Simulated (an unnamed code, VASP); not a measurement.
# LaScH6: VASP beside the unnamed code, part 2 of 2

Wanted: the spread between two codes on one cell, functional and k mesh. The cell is generated by rule, not measured, and may not be a known phase. The cell is taken from a series of runs on this material, whose earlier steps may have relaxed, scaled, displaced or heated it; both programs get it as it stands.

VASP 6.6.1 and the unnamed code.

So far: The structure; VASP: zone-centre phonons, PBEsol.

## Step 2: VASP: zone-centre phonons, PBEsol (continued)

Level of this step: PBEsol; plane waves and PAW (La, Sc_sv, H); invented cell (VASP).

Numbers of over 12 decimals in the logs are rounded to 6 here.

Parts of OUTCAR (step 2):

```text
ion  position               nearest neighbor table
   1  0.500  0.500  0.500-
   2  0.000  0.000  0.000-
   3  0.500  0.770  0.000-
   4  0.000  0.500  0.230-
   5  0.770  0.000  0.500-
   6  0.500  0.230  0.000-
   7  0.000  0.500  0.770-
   8  0.230  0.000  0.500-

  LATTYP: Found a simple cubic cell.
 ALAT       =     4.1228311891

 Subroutine GETGRP returns: Found 24 space group operations
 (whereof 24 operations were pure point group operations)

The static configuration has the point symmetry T_h .

 Found     45 irreducible k-points:

   k-points           NKPTS =     45   k-points in BZ     NKDIM =     45   number of bands    NBANDS=     22

   dimension x,y,z NGX =    30 NGY =   30 NGZ =   30
   dimension x,y,z NGXF=    60 NGYF=   60 NGZF=   60

   ENCUT  =  500.0 eV  36.75 Ry    6.06 a.u.   7.52  7.52  7.52*2*pi/ulx,y,z

   NELECT =      28.0000    total number of electrons

 k-points in reciprocal lattice and weights: Automatic mesh
   0.00000000  0.00000000  0.00000000       0.002
   0.12500000  0.00000000  0.00000000       0.012
   0.25000000  0.00000000  0.00000000       0.012
   0.37500000  0.00000000  0.00000000       0.012
   0.50000000  0.00000000  0.00000000       0.006
   0.12500000  0.12500000  0.00000000       0.023
   0.25000000  0.12500000  0.00000000       0.023
  -0.12500000  0.25000000  0.00000000       0.023
   0.37500000  0.12500000  0.00000000       0.023
[...]
0.50000000  0.50000000  0.37500000       0.012
   0.50000000  0.50000000  0.50000000       0.002

 average (electrostatic) potential at core
       1 -96.9117       2 -45.9437       3 -29.7846       4 -29.7846       5 -29.7846
       6 -29.7846       7 -29.7846       8 -29.7846

 Eigenvectors and eigenvalues of the dynamical matrix
 ----------------------------------------------------

   1 f  =   34.059840 THz   214.004284 2PiTHz 1136.113961 cm-1   140.860115 meV
             X         Y         Z           dx          dy          dz
      2.061416  2.061416  2.061416    -0.000000    0.000000    0.000000
      0.000000  0.000000  0.000000    -0.000000    0.000000   -0.000000
      2.061416  3.174621  0.000000    -0.000000   -0.449692   -0.000000
      0.000000  2.061416  0.948210     0.000000    0.000000    0.088734
      3.174621  0.000000  2.061416     0.538426   -0.000000    0.000000
      2.061416  0.948210  0.000000     0.000000    0.449692    0.000000
      0.000000  2.061416  3.174621    -0.000000   -0.000000   -0.088734
      0.948210  0.000000  2.061416    -0.538426    0.000000    0.000000

   2 f  =   34.059840 THz   214.004284 2PiTHz 1136.113961 cm-1   140.860115 meV
             X         Y         Z           dx          dy          dz
      2.061416  2.061416  2.061416     0.000000    0.000000   -0.000000
      0.000000  0.000000  0.000000    -0.000000    0.000000    0.000000
      2.061416  3.174621  0.000000     0.000000   -0.362091   -0.000000
      0.000000  2.061416  0.948210    -0.000000   -0.000000   -0.570491
      3.174621  0.000000  2.061416    -0.208400   -0.000000   -0.000000
      2.061416  0.948210  0.000000     0.000000    0.362091    0.000000
      0.000000  2.061416  3.174621    -0.000000   -0.000000    0.570491
      0.948210  0.000000  2.061416     0.208400    0.000000    0.000000

   3 f  =   33.869884 THz   212.810759 2PiTHz 1129.777727 cm-1   140.074523 meV
             X         Y         Z           dx          dy          dz
      2.061416  2.061416  2.061416    -0.000000   -0.000000    0.000000
      0.000000  0.000000  0.000000    -0.000000   -0.000000   -0.000000
      2.061416  3.174621  0.000000     0.000000    0.408248    0.000000
      0.000000  2.061416  0.948210    -0.000000   -0.000000   -0.408248
      3.174621  0.000000  2.061416     0.408248    0.000000   -0.000000
      2.061416  0.948210  0.000000     0.000000   -0.408248   -0.000000
      0.000000  2.061416  3.174621     0.000000    0.000000    0.408248
      0.948210  0.000000  2.061416    -0.408248    0.000000   -0.000000

   4 f  =   33.317396 THz   209.339375 2PiTHz 1111.348714 cm-1   137.789617 meV
             X         Y         Z           dx          dy          dz
      2.061416  2.061416  2.061416     0.000000   -0.000000   -0.000000
      0.000000  0.000000  0.000000    -0.000000   -0.000000    0.000000
      2.061416  3.174621  0.000000     0.000243    0.000000   -0.254742
      0.000000  2.061416  0.948210     0.000000   -0.000094    0.000000
      3.174621  0.000000  2.061416    -0.000000   -0.659626    0.000000
      2.061416  0.948210  0.000000    -0.000243   -0.000000    0.254742
      0.000000  2.061416  3.174621    -0.000000    0.000094   -0.000000
      0.948210  0.000000  2.061416     0.000000    0.659626   -0.000000

   5 f  =   33.317396 THz   209.339375 2PiTHz 1111.348714 cm-1   137.789617 meV
             X         Y         Z           dx          dy          dz
      2.061416  2.061416  2.061416    -0.000000    0.000000   -0.000000
      0.000000  0.000000  0.000000    -0.000000    0.000000   -0.000000
      2.061416  3.174621  0.000000     0.000093   -0.000000    0.653414
      0.000000  2.061416  0.948210    -0.096813    0.000241   -0.000000
      3.174621  0.000000  2.061416    -0.000000   -0.252343   -0.000036
      2.061416  0.948210  0.000000    -0.000093    0.000000   -0.653414
      0.000000  2.061416  3.174621     0.096813   -0.000241    0.000000
      0.948210  0.000000  2.061416     0.000000    0.252343    0.000036

   6 f  =   33.317396 THz   209.339375 2PiTHz 1111.348714 cm-1   137.789617 meV
             X         Y         Z           dx          dy          dz
      2.061416  2.061416  2.061416     0.000000   -0.000000   -0.000000
      0.000000  0.000000  0.000000     0.000000   -0.000000   -0.000000
      2.061416  3.174621  0.000000    -0.000013   -0.000000   -0.090312
      0.000000  2.061416  0.948210    -0.700448   -0.000033    0.000000
      3.174621  0.000000  2.061416    -0.000000    0.034878   -0.000258
      2.061416  0.948210  0.000000     0.000013    0.000000    0.090312
      0.000000  2.061416  3.174621     0.700448    0.000033   -0.000000
      0.948210  0.000000  2.061416     0.000000   -0.034878    0.000258

   7 f  =   30.387391 THz   190.929611 2PiTHz 1013.614268 cm-1   125.672096 meV
             X         Y         Z           dx          dy          dz
      2.061416  2.061416  2.061416    -0.000000    0.000000    0.069519
      0.000000  0.000000  0.000000    -0.000000    0.000000    0.036868
      2.061416  3.174621  0.000000    -0.000000    0.000000   -0.687155
      0.000000  2.061416  0.948210    -0.000000    0.000000   -0.002214
      3.174621  0.000000  2.061416    -0.000000   -0.000000    0.157216
      2.061416  0.948210  0.000000    -0.000000   -0.000000   -0.687155
      0.000000  2.061416  3.174621     0.000000    0.000000   -0.002214
      0.948210  0.000000  2.061416     0.000000    0.000000    0.157216

   8 f  =   30.387391 THz   190.929611 2PiTHz 1013.614268 cm-1   125.672096 meV
             X         Y         Z           dx          dy          dz
      2.061416  2.061416  2.061416     0.000283    0.069518    0.000000
      0.000000  0.000000  0.000000     0.000150    0.036868    0.000000
      2.061416  3.174621  0.000000     0.000641   -0.002214    0.000000
      0.000000  2.061416  0.948210    -0.002802    0.157214   -0.000000
      3.174621  0.000000  2.061416    -0.000009   -0.687150   -0.000000
      2.061416  0.948210  0.000000     0.000641   -0.002214   -0.000000
      0.000000  2.061416  3.174621    -0.002802    0.157214    0.000000
      0.948210  0.000000  2.061416    -0.000009   -0.687150   -0.000000

   9 f  =   30.387391 THz   190.929611 2PiTHz 1013.614268 cm-1   125.672096 meV
             X         Y         Z           dx          dy          dz
      2.061416  2.061416  2.061416     0.069518   -0.000283    0.000000
      0.000000  0.000000  0.000000     0.036868   -0.000150    0.000000
      2.061416  3.174621  0.000000     0.157214    0.000009   -0.000000
      0.000000  2.061416  0.948210    -0.687150   -0.000641    0.000000
      3.174621  0.000000  2.061416    -0.002214    0.002802   -0.000000
      2.061416  0.948210  0.000000     0.157214    0.000009    0.000000
      0.000000  2.061416  3.174621    -0.687150   -0.000641   -0.000000
      0.948210  0.000000  2.061416    -0.002214    0.002802    0.000000

  10 f  =   23.042696 THz   144.781532 2PiTHz  768.621618 cm-1    95.296892 meV
             X         Y         Z           dx          dy          dz
      2.061416  2.061416  2.061416     0.003104    0.000590    0.071415
      0.000000  0.000000  0.000000     0.002920    0.000556    0.067193
      2.061416  3.174621  0.000000     0.001774   -0.005801    0.017015
      0.000000  2.061416  0.948210     0.000739    0.000338   -0.701613
      3.174621  0.000000  2.061416    -0.030491    0.000141    0.040820
      2.061416  0.948210  0.000000     0.001774   -0.005801    0.017015
      0.000000  2.061416  3.174621     0.000739    0.000338   -0.701613
      0.948210  0.000000  2.061416    -0.030491    0.000141    0.040820

  11 f  =   23.042696 THz   144.781532 2PiTHz  768.621618 cm-1    95.296892 meV
             X         Y         Z           dx          dy          dz
      2.061416  2.061416  2.061416     0.027159    0.066102   -0.001727
      0.000000  0.000000  0.000000     0.025554    0.062194   -0.001625
      2.061416  3.174621  0.000000     0.015524   -0.649415   -0.000411
      0.000000  2.061416  0.948210     0.006471    0.037783    0.016965
    [... 145 further lines ...]
      0.000000  2.061416  3.174621     0.136202   -0.042423   -0.000010
      0.948210  0.000000  2.061416     0.024863   -0.009303   -0.000256

 ELASTIC MODULI CONTR FROM IONIC RELAXATION (kBar)
 Direction    XX          YY          ZZ          XY          YZ          ZX
 --------------------------------------------------------------------------------
 XX        -132.7487     47.2421     47.2421     -0.0000      0.0000     -0.0000
 YY          47.2421   -132.7487     47.2421      0.0000      0.0000      0.0000
 ZZ          47.2421     47.2421   -132.7487     -0.0000     -0.0000     -0.0000
 XY           0.0000      0.0000     -0.0000   -344.8031      0.0000      0.0000
 YZ           0.0000      0.0000     -0.0000      0.0000   -344.8031      0.0000
 ZX          -0.0000      0.0000     -0.0000      0.0000      0.0000   -344.8031
 --------------------------------------------------------------------------------
```

## Step 3: unnamed code: zone-centre phonons, PBEsol

The unnamed code runs on its default PAW (the set named soft_2) files.

The same cell, functional and mesh now go to the unnamed code, which takes its cutoff from its data sets.

The input, input.yaml:

```yaml
crystal:
  lattice:
    - [4.1228311891, 0.0, 0.0]
    - [0.0, 4.1228311891, 0.0]
    - [0.0, 0.0, 4.1228311891]
  atoms:
    - { symbol: La, position: [0.5, 0.5, 0.5] }
    - { symbol: Sc, position: [0.0, 0.0, 0.0] }
    - { symbol: H, position: [0.5, 0.7700100086, 0.0] }
    - { symbol: H, position: [0.0, 0.5, 0.2299899914] }
    - { symbol: H, position: [0.7700100086, 0.0, 0.5] }
    - { symbol: H, position: [0.5, 0.2299899914, 0.0] }
    - { symbol: H, position: [0.0, 0.5, 0.7700100086] }
    - { symbol: H, position: [0.2299899914, 0.0, 0.5] }
kpoints:
  mp_grid: { grid: [8, 8, 8] }
hamiltonian:
  xc: pbesol
scf:
  occupations: { method: fixed }
output:
  eigenvalues: true
phonons:
  method: dfpt
```

On the command line:

```bash
dft run input.yaml --threads 8 --pin off --max-ram 14336MiB --backend cpu --events-out ev --progress --plain --runs-dir out
```

What it wrote:

```text
zone centre: on kpoints.mp_grid the ground state, and the responses unless they are solved on pairs of k-points, stand on 125 of the mesh's 512 k-points, reduced under 4 symmetry operations, with k and −k counted as one. Each operation leaves every solved displacement unchanged or reverses it
Engine: dft, x86_64-unknown-linux-gnu
Pseudopotentials: kind: paw
Pseudopotential: La, paw, valence charge 11, recommended cutoff 420 eV (normal), La.paw
Pseudopotential: Sc, paw, valence charge 11, recommended cutoff 420 eV (normal), Sc.paw
Pseudopotential: H, paw, valence charge 1, recommended cutoff 420 eV (normal), H.paw
Functional definition: PBEsol
  exchange = pbesol_x
  correlation = pbesol_c
Crystal: 8 atoms, lattice volume = 70.079 Å³
Basis set: ecut = 420 eV, 1357 PW (Γ), exchange–correlation on 60×60×60 points (8 copies of the dense FFT grid, shifted against one another)
Bands: 22, of which v1, the nominal top of the filled ones, is band 14 counted from 1 (13 counted from 0)
Symmetry: 24 space group operations
k-points: 125 of 512 (irreducible under 4 space group operations, time reversal used)
Non-local potential: La, projectors of the file, l = 0: 3, l = 1: 2, l = 2: 2, l = 3: 3
Non-local potential: Sc, projectors of the file, l = 0: 3, l = 1: 2, l = 2: 3, l = 3: 1
Non-local potential: H, projectors of the file, l = 0: 2, l = 1: 1
PAW form: soft (Blöchl's): semilocal exchange-correlation on the pseudo side does not see the compensation charge
PAW frozen core: La, regenerated for the run's functional, and the local potential with it (the file was generated under x = pbe(κ = 0.804, μ = 0.219515), c = pbe(β = 0.066725))
PAW frozen core: Sc, regenerated for the run's functional, and the local potential with it (the file was generated under x = pbe(κ = 0.804, μ = 0.219515), c = pbe(β = 0.066725))
PAW one-centre angular grid: La, 590 points (default); XC on 64 Gauss nodes
PAW one-centre angular grid: Sc, 590 points (default); XC on 64 Gauss nodes
PAW one-centre angular grid: H, 110 points (default); XC on 64 Gauss nodes
Initial density: superposition of atomic densities (neutral atoms: chi_scale 0, normalization atom), corrected by the library's trained network
Initial wavefunctions: pseudopotential atomic-orbital guess
Functional: x = pbesol(κ = 0.804, μ = 0.123457), c = pbesol(β = 0.046)
SCF iter   1: F=—  HF=-8370.291580 eV  |F-HF|=—  |Δ(HF+E_count)|=         —  Δρ=6.25e-3  dr2=2.56e-2  ethr=1.77e-3  ⟨swp⟩=3.6  Hψ=10556  notcnv=0  defer=522
preconditioner: auto → Resta (q_TF=auto, 2.341 Å⁻¹)  ε∞=4.6  [insulator: Δε(μ)=0.166 eV  Ē_g=9.968 eV  n_scr=18 (ndim 8)  ℏωp=18.8 eV  f_vac=0.000  ε∞_Penn≈4.6]
SCF iter   2: F=—  HF=-8370.285632 eV  |F-HF|=—  |Δ(HF+E_count)|=   5.95e-3  Δρ=2.97e-3  dr2=3.44e-3  ethr=9.14e-5  ⟨swp⟩=2.4  Hψ=5692  notcnv=0  defer=737
SCF iter   3: F=—  HF=-8370.285112 eV  |F-HF|=—  |Δ(HF+E_count)|=   5.20e-4  Δρ=9.35e-4  dr2=4.12e-4  ethr=1.23e-5  ⟨swp⟩=2.0  Hψ=2978  notcnv=0  defer=745
SCF iter   4: F=—  HF=-8370.285051 eV  |F-HF|=—  |Δ(HF+E_count)|=   6.08e-5  Δρ=1.34e-4  dr2=8.52e-6  ethr=1.47e-6  ⟨swp⟩=2.4  Hψ=4186  notcnv=0  defer=745
SCF iter   5: F=—  HF=-8370.285055 eV  |F-HF|=—  |Δ(HF+E_count)|=   3.90e-6  Δρ=3.44e-5  dr2=4.39e-7  ethr=3.04e-8  ⟨swp⟩=2.7  Hψ=3956  notcnv=0  defer=460
SCF iter   6: F=—  HF=-8370.285054 eV  |F-HF|=—  |Δ(HF+E_count)|=   9.98e-7  Δρ=4.65e-6  dr2=1.41e-8  ethr=1.57e-9  ⟨swp⟩=2.7  Hψ=4043  notcnv=0  defer=400
SCF iter   7: F=—  HF=-8370.285054 eV  |F-HF|=—  |Δ(HF+E_count)|=   1.21e-9  Δρ=7.43e-7  dr2=4.01e-10  ethr=5.02e-11  ⟨swp⟩=2.0  Hψ=4079  notcnv=0  defer=400
SCF iter   8: F=-8370.285054 eV  HF=-8370.285054 eV  |F-HF|=0.00e0  |Δ(HF+E_count)|=  3.64e-11  Δρ=8.52e-8  dr2=3.38e-12  ethr=1.00e-12  ⟨swp⟩=11.6  Hψ=16484  notcnv=0
SCF 1 converged in 8 iterations: F = -8370.285054 eV  dr2 = 3.38e-12
  greatest PAW one-centre occupation: 0.998 electrons in one spin orbital (limit 2), on the Sc atom at site 1 (counted from 0), in its partial waves of l = 0
DFPT response loops at Γ: preconditioner auto → Resta (q_TF=auto, 2.341 Å⁻¹)  ε∞=20.3 (no band partly filled); β = 1.00, the filter's whole step (`scf.mixing.beta` (0.50) is not read by the response loops at its default; to damp them type it under 1.00, their step now; it binds the ground state too); Broyden in place of MSR1
SCF converged after 8 iterations
Free energy (F): -8370.285054 eV
Harris-Foulkes:  -8370.285054 eV  (|F-HF|=0.00e0)
Internal energy: -8370.285054 eV  (E = F + TS)
E sigma→0 (E₀):  -8370.285054 eV
Fermi energy:    9.137318 eV
--- Per-component energies (eV) ---
  E_band       = -205.530344
  E_kinetic    = 536.662232
  E_local      = -1162.444899  (includes V_loc(G=0)·N_el)
  E_nonlocal   = 186.585073
  E_hartree    = 383.040212
  E_xc         = -297.829772
  E_vxc        = -349.039269  (∫ρ·V_xc dr)
  E_paw        = -6262.832443  (= ΣΔE_a)
  E_vpaw       = -183.367473  (= ΣTr[D̂ρ^β])
  E_aug_tail   = -0.006436  (compensation charges beyond the density's cutoff)
  E_ewald      = -1753.757556
  E_core_change = 0.298534  (= ΣΔE_core)
  E_smearing   = -0.000000  (= −TS)
  E_closure    = 0.000000  (closes the sum)
  Σ components = -8370.285054   (vs F -8370.285054, Δ=0.00e0)
--- Band table (eV; the first three rows and the last of 125) ---
  k-point 0: bands = [... 10 lower, 4.2932, 9.1373, 9.1373, 9.1373, 10.4717, 10.4717, 10.4717, 11.6023, ... 4 higher]
  k-point 1: bands = [... 10 lower, 4.4204, 8.7153, 8.7710, 8.8684, 10.5139, 10.5518, 10.7293, 11.4742, ... 4 higher]
  k-point 2: bands = [... 10 lower, 4.7678, 7.8336, 8.1422, 8.4448, 10.5133, 10.6223, 10.9700, 11.1548, ... 4 higher]
  k-point 124: bands = [... 10 lower, 4.5384, 7.3329, 7.3329, 7.3329, 10.9790, 11.4464, 11.4464, 12.3306, ... 4 higher]
--- Phonons (Γ-DFPT): 5 representative perturbations + reference, on 125 of 512 k-points (Σ response iterations 15) ---
  k mesh reduced under 4 symmetry operations, with k and −k counted as one. Each operation leaves every solved displacement unchanged or reverses it
  ASR residual: 6.872e-5 → 0.000e0 eV/Å²; symmetrization residual: 3.414e-7 eV/Å²
  ASR residual per site (eV/Å²): 6.87e-5 2.23e-5 2.00e-5 2.00e-5 2.00e-5 2.00e-5 2.00e-5 2.00e-5
  Γ frequencies (cm⁻¹): -449.94 -449.94 -449.94 0.00 0.00 0.00 265.43 265.43 265.43 472.75 472.75 472.75 765.19 765.19 765.19 1011.37 1011.37 1011.37 1108.04 1108.04 1108.04 1125.69 1131.59 1131.59
  non-analytic LO–TO correction: not included (Born effective charges unavailable; polar crystals: no LO–TO splitting at Γ)
```

Elapsed: 13 s, on 8 threads of Intel Xeon Platinum 8259CL at 2.50GHz (Skylake/Cascade Lake), shared host; peak memory 1.1 GiB.

Reading the cycles: dr2 is the Hartree energy of the density residual (eV), the measure of convergence; HF is the Harris–Foulkes estimate of the energy, which meets the free energy F at convergence.

## Step 4: Side by side

Known differences besides the potentials themselves: fixed occupations in the unnamed code, narrow Gaussian smearing in VASP; the cutoff is 420 eV in the unnamed code and 500 eV in VASP; the unnamed code makes its cores anew for this functional, VASP keeps those of its PBE data sets. Total energies have different zeros and are not compared.

Compared:

```
                                                   quantity  unnamed   VASP  difference
optical mode 1 to 3 (imaginary, printed as negative) (cm⁻¹)  -449.9  -452.3        +2.4
                                 optical mode 4 to 6 (cm⁻¹)   265.4   265.3     +0.05 %
                                 optical mode 7 to 9 (cm⁻¹)   472.8   484.0     -2.32 %
                               optical mode 10 to 12 (cm⁻¹)   765.2   768.6     -0.45 %
                               optical mode 13 to 15 (cm⁻¹)  1011.4  1013.6     -0.22 %
                               optical mode 16 to 18 (cm⁻¹)  1108.0  1111.3     -0.30 %
                                     optical mode 19 (cm⁻¹)  1125.7  1129.8     -0.36 %
                               optical mode 20 to 21 (cm⁻¹)  1131.6  1136.1     -0.40 %
```

Modes are paired by rising frequency, not by their patterns, so a pair may set unlike modes beside each other; they are those without the splitting of longitudinal modes.

## Step 5: Outcome

| Quantity | Value |
| --- | --- |
| r.m.s. difference of the optical zone-centre modes, each program's sorted by frequency (zone-centre phonons, PBEsol) | 5.0 cm⁻¹ |
| difference in optical mode 7 to 9 (zone-centre phonons, PBEsol) | -2.3 % |

What this shows: The r.m.s. difference of the optical zone-centre modes, each program's sorted by frequency is 5.0 cm⁻¹ (zone-centre phonons, PBEsol). Among the rows given in per cent, the largest difference of the zone-centre phonons, PBEsol pair is in optical mode 7 to 9, -2.3 %. How closely two codes agree says nothing of how well the functional describes the real material.

[Lines on the potential files, build, host, timing and source positions are cut from VASP's logs without a mark.]

[Logs are printed without paths, hosts, clocks, repeated set-up lines and the standing remarks that a program may print on its own settings, such as how far it seeks lower states.]

[Hosts, paths, dates, database ids (printed as entryN), source tags and the programs' standing remarks are cut or masked in the printed files.]

[VASP runs that did not converge can be left out without a line of their own.]
